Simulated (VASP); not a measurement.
Level of theory: vdW-DF2, VASP's PBE PAW potentials (set 64) (plane waves; VASP).

A VASP calculation is set up with these files.

### KPOINTS
```
k-points along high-symmetry lines
15
Line-mode
Reciprocal
  0.000000   0.000000   0.000000 ! GAMMA
  0.500000   0.000000   0.500000 ! X

  0.500000   0.000000   0.500000 ! X
  0.625000   0.250000   0.625000 ! U

  0.375000   0.375000   0.750000 ! K
  0.000000   0.000000   0.000000 ! GAMMA

  0.000000   0.000000   0.000000 ! GAMMA
  0.500000   0.500000   0.500000 ! L

  0.500000   0.500000   0.500000 ! L
  0.500000   0.250000   0.750000 ! W

  0.500000   0.250000   0.750000 ! W
  0.500000   0.000000   0.500000 ! X
```

**POSCAR**
```
VN
2.9725740
  0.0000000000   0.7071068389   0.7071068389
  0.7071068389   0.0000000000   0.7071068389
  0.7071068389   0.7071068389   0.0000000000
V N
1 1
Cart
  0.0000000000   0.0000000000   0.0000000000
  0.7071068389   0.7071068389   0.7071068389
```

### INCAR
```
! general
SYSTEM    =  VN
PREC      =  Accurate
ENCUT     =  520
LREAL     =  F
LASPH     =  T
ICHARG    =  11

! electronic loop
EDIFF     =  1E-7
NELM      =  100
ALGO      =  Normal
LMAXMIX   =  4

! smearing
ISMEAR    =  0
SIGMA     =  0.05

! functional
GGA       =  ML
LUSE_VDW  =  T
AGGAC     =  0.0
ZAB_VDW   =  -1.8867

! output
LWAVE     =  F
LCHARG    =  F
LORBIT    =  11
```

POTCAR, in this order: V_sv N (PBE.64 set). Program: vasp_std. Read from the step before: CHGCAR.

Output

File OSZICAR:
```
       N       E                     dE             d eps       ncg     rms          rms(c)
DAV:   1     0.147201246183E+03    0.14720E+03   -0.10424E+04  2340   0.158E+03
DAV:   2    -0.633741433068E+01   -0.15354E+03   -0.14811E+03  2580   0.411E+02
DAV:   3    -0.118426014192E+02   -0.55052E+01   -0.53652E+01  2526   0.803E+01
DAV:   4    -0.119204538837E+02   -0.77852E-01   -0.77773E-01  2450   0.878E+00
DAV:   5    -0.119214998109E+02   -0.10459E-02   -0.10459E-02  2532   0.923E-01
DAV:   6    -0.119215168556E+02   -0.17045E-04   -0.17046E-04  2535   0.108E-01
DAV:   7    -0.119215172294E+02   -0.37381E-06   -0.37297E-06  2428   0.146E-02
DAV:   8    -0.119215172397E+02   -0.10292E-07   -0.93918E-08  1482   0.217E-03
   1 F= -.11921517E+02 E0= -.11920824E+02  d E =-.138625E-02
```

OUTCAR:
```
 val. band max:       10.6377657928   @ k =   0.1071   0.0000   0.1071

 cond. band min:      10.6883226975   @ k =   0.2143   0.2143   0.4286



 k-point     1 :       0.0000    0.0000    0.0000
  band No.  band energies     occupation
      1     -54.4603      2.00000
      2     -28.1025      2.00000
      3     -28.1025      2.00000
      4     -28.1025      2.00000
      5      -6.1948      2.00000
      6       9.0135      2.00000
      7       9.0135      2.00000
      8       9.0135      2.00000
      9       9.7203      2.00000
     10       9.7203      2.00000
     11       9.7203      2.00000
     12      10.7468      0.03626
     13      10.7468      0.03625

 k-point     2 :       0.0357    0.0000    0.0357
  band No.  band energies     occupation
      1     -54.4594      2.00000
      2     -28.1070      2.00000
      3     -28.1040      2.00000
      4     -28.1040      2.00000
      5      -6.1640      2.00000
      6       8.6519      2.00000
      7       8.8592      2.00000
      8       8.8592      2.00000
      9       9.6918      2.00000
     10       9.9011      2.00000
     11       9.9011      2.00000
     12      10.7568      0.01748
     13      11.0735      0.00000

 k-point     3 :       0.0714    0.0000    0.0714
  band No.  band energies     occupation
      1     -54.4567      2.00000
      2     -28.1204      2.00000
      3     -28.1087      2.00000
      4     -28.1087      2.00000
      5      -6.0736      2.00000
      6       7.9453      2.00000
      7       8.5852      2.00000
      8       8.5852      2.00000
      9       9.6087      2.00000
     10      10.2518      2.00000
     11      10.2518      2.00000
     12      10.7863      0.00132
     13      11.6750      0.00000

 k-point     4 :       0.1071    0.0000    0.1071
  band No.  band energies     occupation
      1     -54.4524      2.00000
      2     -28.1416      2.00000
      3     -28.1162      2.00000
      4     -28.1162      2.00000
...
```

The density is held fixed in this step, so its total energy and stress have no physical meaning.

The compound is VN in the rock salt structure, which distorts at low temperature. It was relaxed first. The run is not spin-polarised, so no magnetic state was tried. VASP warned that the highest band is occupied, so more bands are needed.
